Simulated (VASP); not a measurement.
VASP input:

**INCAR**
```
SYSTEM = SnSe2
PREC = Accurate
ENCUT = 400
EDIFF = 1E-6
NELM = 100
ALGO = Normal
LREAL = .FALSE.
LASPH = .TRUE.
ISMEAR = 0
SIGMA = 0.05
GGA = PE
LMAXMIX = 4
LWAVE = .FALSE.
LCHARG = .FALSE.
ISIF = 2
IBRION = 2
NSW = 40
EDIFFG = -0.01
```

File POSCAR:
```
SnSe2
1
    1.9431000000    -3.3655480000     0.0000000000
    1.9431000000     3.3655480000     0.0000000000
    0.0000000000     0.0000000000     6.2628000000
Sn Se
1 2
Selective dynamics
Direct
  0.0234502823   0.0383067039   0.0000000000 F F F
  0.3333330000   0.6666670000   0.2500000000 F F F
  0.6666670000   0.3333330000   0.7500000000 F F F
```

**KPOINTS**
```
Automatic mesh
0
Gamma
5 5 3
0 0 0
```

POTCAR, in this order: Sn_d Se (PBE.64 set). Program: vasp_std.

The resulting files:

### standard output
```
 POSCAR found type information on POSCAR SnSe
 POSCAR found :  2 types and       3 ions
 Reading from existing POTCAR
 Reading from existing POTCAR
 LDA part: xc-table for (Slater+PW92), standard interpolation
 POSCAR, INCAR and KPOINTS ok, starting setup
 WAVECAR not read
 entering main loop
       N       E                     dE             d eps       ncg     rms          rms(c)
DAV:   1     0.175937197554E+03    0.17594E+03   -0.10814E+04  1292   0.147E+03
DAV:   2     0.675737716554E+01   -0.16918E+03   -0.16621E+03  1392   0.340E+02
DAV:   3    -0.115274382252E+02   -0.18285E+02   -0.17771E+02  1674   0.112E+02
DAV:   4    -0.120435863296E+02   -0.51615E+00   -0.51582E+00  1580   0.201E+01
DAV:   5    -0.120551396652E+02   -0.11553E-01   -0.11552E-01  2032   0.305E+00    0.483E+00
DAV:   6    -0.117895487150E+02    0.26559E+00   -0.65965E-01  1897   0.886E+00    0.314E+00
DAV:   7    -0.117735398224E+02    0.16009E-01   -0.16025E-01  1594   0.277E+00    0.103E+00
DAV:   8    -0.117736880388E+02   -0.14822E-03   -0.12822E-02  1651   0.115E+00    0.283E-01
DAV:   9    -0.117742789971E+02   -0.59096E-03   -0.15067E-03  1467   0.320E-01    0.855E-02
DAV:  10    -0.117742912963E+02   -0.12299E-04   -0.13553E-04  1801   0.901E-02    0.343E-02
DAV:  11    -0.117743286217E+02   -0.37325E-04   -0.59001E-05  1362   0.483E-02    0.100E-02
DAV:  12    -0.117743287662E+02   -0.14446E-06   -0.27316E-06  1563   0.142E-02
   1 F= -.11774329E+02 E0= -.11774329E+02  d E =-.117743E+02
 curvature:   0.00 expect dE= 0.000E+00 dE for cont linesearch  0.000E+00
 trial: gam= 0.00000 g(F)=  0.000E+00 g(S)=  0.000E+00 ort = 0.000E+00 (trialstep = 0.100E+01)
 search vector abs. value=  0.100E-09
 reached required accuracy - stopping structural energy minimisation
```

### OUTCAR
```
------------------------ aborting loop because EDIFF is reached ----------------------------------------
  FORCE on cell =-STRESS in cart. coord.  units (eV):
  Direction    XX          YY          ZZ          XY          YZ          ZX
  --------------------------------------------------------------------------------------
  Total        0.6304346      0.4975152      1.2102667      0.0676616      0.1563817      0.1577946
  in kB       12.3310814      9.7312231     23.6723946      1.3234375      3.0587713      3.0864074
  external PRESSURE =      15.2448997 kB  Pullay stress =       0.0000000 kB
  volume of cell :       81.91
      direct lattice vectors                 reciprocal lattice vectors
     1.943100000 -3.365548000  0.000000000     0.257320776 -0.148564216  0.000000000
     1.943100000  3.365548000  0.000000000     0.257320776  0.148564216  0.000000000
     0.000000000  0.000000000  6.262800000     0.000000000  0.000000000  0.159672990
 POSITION                                       TOTAL-FORCE (eV/Angst)
 -----------------------------------------------------------------------------------
      0.12000      0.05000      0.00000        -0.611209     -0.254087     -0.016265
      1.94310      1.12185      1.56570         0.354985      0.175975      0.231434
      1.94310     -1.12185      4.69710         0.256224      0.078111     -0.215169
 -----------------------------------------------------------------------------------
    total drift:                               -0.000894      0.000557      0.000011
  FREE ENERGIE OF THE ION-ELECTRON SYSTEM (eV)
  ---------------------------------------------------
  free  energy   TOTEN  =       -11.7743287662 eV

  energy  without entropy=      -11.7743287662  energy(sigma->0) =      -11.77432877

 reached required accuracy - stopping structural energy minimisation
```
(Selected blocks of OUTCAR.)

Problem. The run ends quietly. Is anything wrong with it?

Solution. The cause: selective dynamics freezes every atom. The run ends without an error. Against the sound run, the energy per atom (σ→0) goes up by 0.015 eV/atom; the pressure goes up by 0.83 GPa; the largest force goes up by 0.653 eV/Å. To mend it, correct POSCAR.
POSCAR:
```
SnSe2
1
    1.9431000000    -3.3655480000     0.0000000000
    1.9431000000     3.3655480000     0.0000000000
    0.0000000000     0.0000000000     6.2628000000
Sn Se
1 2
Direct
  0.0234502823   0.0383067039   0.0000000000
  0.3333330000   0.6666670000   0.2500000000
  0.6666670000   0.3333330000   0.7500000000
```
The mended run (PBE GGA, plane waves, VASP's PBE PAW potentials (set 64)) converges, and its OSZICAR ends with
```
  10 F= -.11819234E+02 E0= -.11819234E+02  d E =-.590804E-04
```

The compound is SnSe2 in the 1T layered structure. The cell was not relaxed at this level, atoms are displaced from their ideal sites.
